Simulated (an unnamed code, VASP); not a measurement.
# ScSiRh3 in VASP and in the unnamed code

File INCAR:

```
SYSTEM = ScSiRh3
PREC = Accurate
ENCUT = 520
EDIFF = 1E-6
ISMEAR = 1
SIGMA = 0.2118
LREAL = .False.
LASPH = .True.
NELM = 60
ALGO = Fast
ISIF = 2
LWAVE = .False.
LCHARG = .False.
GGA = PE
NBANDS = 38
```

KPOINTS

```
Automatic mesh
0
Gamma
  4 4 4
  0 0 0
```

File POSCAR:

```
ScSiRh3
1.0
    4.3244130000      0.0000000000      0.0000000000
    0.0000000000      4.3244130000      0.0000000000
    0.0000000000      0.0000000000      4.3244130000
Sc Rh Si
1 3 1
Direct
    0.0000000000      0.0000000000      0.0000000000
    0.0000000000      0.5000000000      0.5000000000
    0.5000000000      0.0000000000      0.5000000000
    0.5000000000      0.5000000000      0.0000000000
    0.5000000000      0.5000000000      0.5000000000
```

Input for the unnamed code:

```yaml
crystal:
  lattice:
    - [4.324413, 0.0, 0.0]
    - [0.0, 4.324413, 0.0]
    - [0.0, 0.0, 4.324413]
  atoms:
    - { symbol: Sc, position: [0.0, 0.0, 0.0] }
    - { symbol: Rh, position: [0.0, 0.5, 0.5] }
    - { symbol: Rh, position: [0.5, 0.0, 0.5] }
    - { symbol: Rh, position: [0.5, 0.5, 0.0] }
    - { symbol: Si, position: [0.5, 0.5, 0.5] }
  symmetry: { tolerance: 0.0003 }
kpoints:
  mp_grid: { grid: [4, 4, 4], shift: [0, 0, 0] }
magnetization:
  spin_polarized: false
scf:
  occupations: { method: cold, width: 0.2118 }
hamiltonian:
  pseudopotentials: { kind: paw }
  xc: pbe
basis:
  ecutwfc: 420
output:
  forces: true
  stress: true
  eigenvalues: true
```

The cell was built by a generator and needn't be a form met in nature.

Alike in both runs: task single point; functional PBE; k mesh 4 × 4 × 4; no spin polarisation.

```csv
,VASP,unnamed code
version,VASP 6.6.1,unnamed code
potentials or method,"VASP PAW PBE potentials, release 64 (Sc_sv, Rh_pv, Si)",PAW plane waves
plane-wave cutoff (eV),520,420
occupations,"methfessel-paxton of order 1, width 0.2118 eV","cold, width 0.2118 eV"
valence electrons in the cell,60,66
```

```tsv
	VASP	unnamed code	unnamed code less VASP
gap on the k mesh at the Fermi level (eV)	none	none	-
pressure (GPa)	8.8	8.5	-0.27
```

A gap of «none» marks a metal or a gap that the smearing closes. The two sets of potentials don't hold the same shells in valence.

Caveats: the k mesh is coarse (spacing up to 0.36 Å⁻¹), so the values aren't converged.

How long it took:

|  | VASP | unnamed code |
| --- | --- | --- |
| wall time | not given | 1.9 s |
| run on | 1 core | 1 thread |
| processor | Intel Xeon Platinum 8488C (Sapphire Rapids) | Arm Neoverse V2 |
| launch command | `mpirun -np 1 vasp_std > vasp.out` | `dft run input.yaml --threads 1 --pin off --max-ram 2560MiB --backend cpu --events-out ev --progress --plain --runs-dir out` |

Each run was timed once on a shared host, so it is rough. A time includes anything else that the run computed. The unnamed code was a development build.
